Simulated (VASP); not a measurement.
These are PBE GGA, VASP's PBE PAW potentials (set 64) (plane waves; VASP 6.6.1) values and carry that method's errors.

Input for VASP

File KPOINTS:
```
Automatic mesh
0
Gamma
9 9 5
0 0 0
```

INCAR:
```
ALGO=Normal   ! blocked Davidson
PREC=Single
GGA=PE
NELM=100   ! most electronic steps
SYSTEM=TiS2
LCHARG=F
LWAVE=F
SIGMA=0.1   ! width (eV)
ISMEAR=1
LASPH=T
LMAXMIX=4   ! l cut-off of mixed one-centre charges
LREAL=F
EDIFF=1E-6   ! SCF stop (eV)
ISIF=2
ENCUT=400   ! plane-wave cut-off (eV)
```

File POSCAR:
```
TiS2
1
    1.7050000000    -2.9531470000     0.0000000000
    1.7050000000     2.9531470000     0.0000000000
    0.0000000000     0.0000000000     5.7000000000
Ti S
1 2
Direct
  0.0000000000   0.0000000000   0.0000000000
  0.3333330000   0.6666670000   0.2500000000
  0.6666670000   0.3333330000   0.7500000000
```

POTCAR, in this order: Ti_sv S (PBE.64 set). Program: vasp_std.

Output of the run:

File OUTCAR:
```
 ion  position               nearest neighbor table
   1  0.000  0.000  0.000-   2 2.43   3 2.43   3 2.43   2 2.43   3 2.43   2 2.43
   2  0.333  0.667  0.250-   1 2.43   1 2.43   1 2.43
   3  0.667  0.333  0.750-   1 2.43   1 2.43   1 2.43
  LATTYP: Found a hexagonal cell.
 ALAT       =     3.4100003231
 C/A-ratio  =     1.6715540938
 Subroutine PRICEL returns:
 Original cell was already a primitive cell.
 Subroutine GETGRP returns: Found 12 space group operations
The static configuration has the point symmetry D_3d.
The dynamic configuration has the point symmetry D_3d.
 Subroutine INISYM returns: Found 12 space group operations
 Subroutine IBZKPT returns following result:
 Found     50 irreducible k-points:

 Following reciprocal coordinates:
            Coordinates               Weight
  0.000000  0.000000  0.000000      1.000000
  0.111111 -0.000000  0.000000      6.000000
  0.222222  0.000000  0.000000      6.000000
  0.333333 -0.000000  0.000000      6.000000
  0.444444  0.000000  0.000000      6.000000
  0.111111  0.111111  0.000000      6.000000
  0.222222  0.111111  0.000000     12.000000
  0.333333  0.111111  0.000000     12.000000
  0.444444  0.111111  0.000000      6.000000
  0.222222  0.222222  0.000000      6.000000
  0.333333  0.222222  0.000000     12.000000
  0.333333  0.333333  0.000000      2.000000
  0.000000  0.000000  0.200000      2.000000
  0.111111 -0.000000  0.200000      6.000000
 -0.000000  0.111111  0.200000      6.000000
  0.222222  0.000000  0.200000      6.000000
  0.000000  0.222222  0.200000      6.000000
  0.333333 -0.000000  0.200000      6.000000
 -0.000000  0.333333  0.200000      6.000000
  0.444444  0.000000  0.200000      6.000000
  0.000000  0.444444  0.200000      6.000000
  0.111111  0.111111  0.200000     12.000000
...
```

File OSZICAR:
```
       N       E                     dE             d eps       ncg     rms          rms(c)
DAV:   1     0.182187595407E+03    0.18219E+03   -0.10344E+04  1600   0.126E+03
DAV:   2    -0.535746301829E+01   -0.18755E+03   -0.18596E+03  1816   0.344E+02
DAV:   3    -0.233005905446E+02   -0.17943E+02   -0.17118E+02  2488   0.993E+01
DAV:   4    -0.237403551633E+02   -0.43976E+00   -0.43964E+00  2112   0.158E+01
DAV:   5    -0.237596684219E+02   -0.19313E-01   -0.19312E-01  2560   0.281E+00    0.147E+01
DAV:   6    -0.210645583102E+02    0.26951E+01   -0.42835E+01  2224   0.524E+01    0.116E+01
DAV:   7    -0.202254288874E+02    0.83913E+00   -0.22525E+01  2296   0.336E+01    0.588E+00
DAV:   8    -0.200062949063E+02    0.21913E+00   -0.44971E+00  2048   0.166E+01    0.317E+00
DAV:   9    -0.199208241786E+02    0.85471E-01   -0.66137E-01  2096   0.641E+00    0.564E-01
DAV:  10    -0.199219039623E+02   -0.10798E-02   -0.15340E-02  1784   0.109E+00    0.371E-01
DAV:  11    -0.199248023487E+02   -0.28984E-02   -0.18140E-02  2528   0.887E-01    0.395E-01
DAV:  12    -0.199220961400E+02    0.27062E-02   -0.20103E-02  2384   0.967E-01    0.664E-02
DAV:  13    -0.199221849220E+02   -0.88782E-04   -0.87929E-04  2032   0.223E-01    0.590E-02
DAV:  14    -0.199221326989E+02    0.52223E-04   -0.23786E-04  2168   0.116E-01    0.121E-02
DAV:  15    -0.199221318347E+02    0.86416E-06   -0.16504E-05  2072   0.249E-02    0.710E-03
DAV:  16    -0.199221317533E+02    0.81417E-07   -0.16783E-06  1312   0.831E-03
   1 F= -.19922132E+02 E0= -.19922126E+02  d E =-.164684E-04
```

**OUTCAR**
```
------------------------ aborting loop because EDIFF is reached ----------------------------------------
  FORCE on cell =-STRESS in cart. coord.  units (eV):
  Direction    XX          YY          ZZ          XY          YZ          ZX
  --------------------------------------------------------------------------------------
  Total       -0.0233725     -0.0233725      0.3259691      0.0000000     -0.0000000     -0.0000000
  in kB       -0.6523821     -0.6523822      9.0985609      0.0000000     -0.0000000     -0.0000000
  external PRESSURE =       2.5979322 kB  Pullay stress =       0.0000000 kB
  volume of cell :       57.40
      direct lattice vectors                 reciprocal lattice vectors
     1.705000000 -2.953147000  0.000000000     0.293255132 -0.169310908  0.000000000
     1.705000000  2.953147000  0.000000000     0.293255132  0.169310908  0.000000000
     0.000000000  0.000000000  5.700000000     0.000000000  0.000000000  0.175438596
  FREE ENERGIE OF THE ION-ELECTRON SYSTEM (eV)
  ---------------------------------------------------
  free  energy   TOTEN  =       -19.9221317533 eV

  energy  without entropy=      -19.9221152849  energy(sigma->0) =      -19.92212626
```
(Selected blocks of OUTCAR.)

The compound is TiS2 in the 1T layered structure. The cell was not relaxed at this level. The run is one of a series of settings (PREC = Single against the base run), some of them coarse on purpose.
